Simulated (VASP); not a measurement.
# TePd (F-43m) in VASP: single point with PBE

Aim: the single point of TePd with PBE.

All numbers are computed with VASP 6.6.1; they aren't measurements. Logs are shortened: lines on timing, memory, paths and dates and some standing lists are left out, and cuts for length are marked.

### Step 1. The cell of the first run

The structure is cubic, space group F-43m (No. 216). Conventional cell: a = 5.760 Å, b = 5.760 Å, c = 5.760 Å, α = 90.00°, β = 90.00°, γ = 90.00°. Within 3.3 Å of Pd (site symmetry -43m) lie 4 Te at 2.49 Å. Te (site symmetry -43m) has 4 Pd at 2.49 Å within 3.3 Å.

### Step 2. Single point, PBE

File INCAR:

```
PREC = Accurate
ENCUT = 500
EDIFF = 1E-6
ISMEAR = -1
SIGMA = 0.1
LREAL = False
LASPH = True
NELM = 120
ALGO = Normal
ISIF = 2
LWAVE = False
LCHARG = True
GGA = PE
LELF = True
LVHAR = True
NBANDS = 15
GGA_COMPAT = False
```

File KPOINTS:

```
Automatic mesh
0
Gamma
  10 10 10
```

File POSCAR:

```
TePd
1.0
    0.0000000000      2.8800000000      2.8800000000
    2.8800000000      0.0000000000      2.8800000000
    2.8800000000      2.8800000000      0.0000000000
Pd Te
1 1
Direct
    0.0000000000      0.0000000000      0.0000000000
    0.2500000000      0.2500000000      0.2500000000
```

Potentials or basis: VASP PAW PBE potentials, release 64 (Pd, Te).

On the command line:

```console
cat potpaw_PBE.64/Pd/POTCAR potpaw_PBE.64/Te/POTCAR > POTCAR
mpirun -np 1 vasp_std > vasp.out
```

OUTCAR:

```text
PREC = Accurate
   ENCUT = 500
   EDIFF = 1E-6
   ISMEAR = -1
   LREAL = False
   LASPH = True
   NELM = 120
   ISIF = 2
   GGA = PE

 ion  position               nearest neighbor table
   1  0.000  0.000  0.000-   2 2.49   2 2.49   2 2.49   2 2.49
   2  0.250  0.250  0.250-   1 2.49   1 2.49   1 2.49   1 2.49

  LATTYP: Found a face centered cubic cell.
 ALAT       =     5.7600000000

  Lattice vectors:

 A1 = (   0.0000000000,   2.8800000000,   2.8800000000)
 A2 = (   2.8800000000,   0.0000000000,   2.8800000000)
 A3 = (   2.8800000000,   2.8800000000,   0.0000000000)

Analysis of symmetry for initial positions (statically):
=====================================================================
 Subroutine PRICEL returns:
 Original cell was already a primitive cell.

 Routine SETGRP: Setting up the symmetry group for a
 face centered cubic supercell.

 Subroutine GETGRP returns: Found 24 space group operations
 (whereof 24 operations were pure point group operations)
 out of a pool of 48 trial point group operations.

The static configuration has the point symmetry T_d .

Analysis of symmetry for dynamics (positions and initial velocities):
=====================================================================
 Subroutine PRICEL returns:
 Original cell was already a primitive cell.

 Routine SETGRP: Setting up the symmetry group for a
 face centered cubic supercell.

 Subroutine GETGRP returns: Found 24 space group operations
 (whereof 24 operations were pure point group operations)
 out of a pool of 48 trial point group operations.

The dynamic configuration has the point symmetry T_d .

 Subroutine INISYM returns: Found 24 space group operations
 (whereof 24 operations are pure point group operations),
 and found     1 'primitive' translations

----------------------------------------------------------------------------------------

                                     Primitive cell

  volume of cell :      47.7757

  direct lattice vectors                    reciprocal lattice vectors
     0.000000000  2.880000000  2.880000000    -0.173611111  0.173611111  0.173611111
     2.880000000  0.000000000  2.880000000     0.173611111 -0.173611111  0.173611111
     2.880000000  2.880000000  0.000000000     0.173611111  0.173611111 -0.173611111

  length of vectors
     4.072935060  4.072935060  4.072935060     0.300703265  0.300703265  0.300703265

  position of ions in fractional coordinates (direct lattice)
     0.000000000  0.000000000  0.000000000
[... 83 lines left out ...]
   NFREE  =      0    steps in history (QN), initial steepest desc. (CG)
   ISIF   =      2    stress and relaxation
   ISYM   =      2    0-nonsym 1-usesym 2-fastsym
   POTIM  = 0.5000    time-step for ionic-motion
   TEBEG  =    0.0;   TEEND  =   0.0 temperature during run
   PSTRESS=    0.0 pullay stress
   NELECT =      16.0000    total number of electrons
   NUPDOWN=      -1.0000    fix difference up-down
   EMIN   =  10.00;   EMAX   =-10.00  energy-range for DOS
   EFERMI =   0.00;   METHOD = LEGACY
   ISMEAR =    -1;   SIGMA  =   0.10  broadening in eV -4-tet -1-fermi 0-gaus
   EFERMI_NEDOS =   21; number of points for ismear=-14 and -15
   IALGO  =     38    algorithm
   IMIX   =      4    mixing-type and parameters
     AMIX     =   0.40;   BMIX     =  1.00
     AMIX_MAG =   1.60;   BMIX_MAG =  1.00
  volume/ion in A,a.u.               =      23.89       161.20
  Fermi-wavevector in a.u.,A,eV,Ry     =   1.136874  2.148380 17.585292  1.292483
  Thomas-Fermi vector in A             =   2.273579
   LORBIT       =      0    0 simple, 1 ext, 2 COOP (PROOUT), +10 PAW based schemes
   GGA     = PE    functional components
   LHFCALC =     F    Hartree Fock is set to
   AEXX    =    0.0000 exact exchange contribution
   IVDW    =     0    specifies the selected vdW correction
   LEPSILON=     F    determine dielectric tensor
   LRPA    =     F    only Hartree local field effects (RPA)
 non-spin polarized calculation
  energy-cutoff  :      500.00
  volume of cell :       47.78
 maximum number of plane-waves:      1243
 NGX is ok and might be reduce to    30
   NGX = 15   NGY = 15   NGZ = 15

 number of electron      16.0000005 magnetization

 Free energy of the ion-electron system (eV)
  ---------------------------------------------------
  ext. energy  EPLUGINS =         0.00000000
  ---------------------------------------------------
  free energy    TOTEN  =        -8.42283034 eV

  energy without entropy =       -8.37821057  energy(sigma->0) =       -8.40052046

 E-fermi :   7.3557     XC(G=0): -10.2983

 val. band max:        7.3357405479   @ k =   0.3000   0.2000   0.1000
 cond. band min:       7.4382104985   @ k =  -0.3000   0.3000   0.1000
 fundamental gap:      0.1024699507
 Fermi energy:         7.3556710353

 k-point     1 :       0.0000    0.0000    0.0000
  band No.  band energies     occupation
      1      -5.5340      2.00000
      2       2.2572      2.00000
      3       2.2572      2.00000
      4       2.2572      2.00000
      5       4.1331      2.00000
      6       4.1331      2.00000
      7      10.0857      0.00000
      8      10.0857      0.00000
      9      10.0857      0.00000
     10      10.7584      0.00000
     11      13.6246      0.00000
     12      13.6246      0.00000
     13      13.6246      0.00000
     14      17.4062      0.00000
[... 401 lines left out ...]
      2       1.6174      2.00000
      3       2.8904      2.00000
      4       2.9067      2.00000
      5       3.9533      2.00000
      6       4.2841      2.00000
      7       5.8950      2.00000
      8       6.8178      1.99081
      9       6.8204      1.99058
     10      11.7762      0.00000
     11      12.8138      0.00000
     12      16.7088      0.00000
     13      17.3080      0.00000
     14      18.8661      0.00000
     15      19.7337      0.00000

 [... further k-points ...]
[... 5 lines left out ...]
  --------------------------------------------------------------------------------------
  -------------------------------------------------------------------------------------
  Total        4.2612555      4.2612555      4.2612555      0.0000000      0.0000000      0.0000000
  in kB      142.9027883    142.9027883    142.9027883      0.0000000      0.0000000      0.0000000
  external PRESSURE =     142.9027883 kB  Pullay stress =       0.0000000 kB

 VOLUME and BASIS-vectors are now :
 -----------------------------------------------------------------------------
  energy-cutoff  :      500.00
  volume of cell :       47.78
      direct lattice vectors                 reciprocal lattice vectors
     0.000000000  2.880000000  2.880000000    -0.173611111  0.173611111  0.173611111
     2.880000000  0.000000000  2.880000000     0.173611111 -0.173611111  0.173611111
     2.880000000  2.880000000  0.000000000     0.173611111  0.173611111 -0.173611111

 POSITION                                       TOTAL-FORCE (eV/Angst)
 -----------------------------------------------------------------------------------
      0.00000      0.00000      0.00000        -0.000000     -0.000000      0.000000
      1.44000      1.44000      1.44000         0.000000      0.000000     -0.000000
 -----------------------------------------------------------------------------------
    total drift:                               -0.000000     -0.000000     -0.000000

  FREE ENERGIE OF THE ION-ELECTRON SYSTEM (eV)
  ---------------------------------------------------
  free  energy   TOTEN  =        -8.4228303401 eV

  energy  without entropy=       -8.3782105748  energy(sigma->0) =       -8.40052046
```

Wall time 61 s (1 thread of Intel Xeon 8259CL, shared host); peak memory 0.19 GiB.

Results:

```
Free energy            : -8.4228 eV
Pressure               : 14.3 GPa
Band gap on the k mesh : zero (bands 8 and 9 overlap by 4.12 eV)
```

Caveat: the cell stands under pressure; spin-orbit coupling is left out, which moves the levels of the heavy elements.

The gap in the log of VASP goes by the Fermi energy; the results here count the filled bands.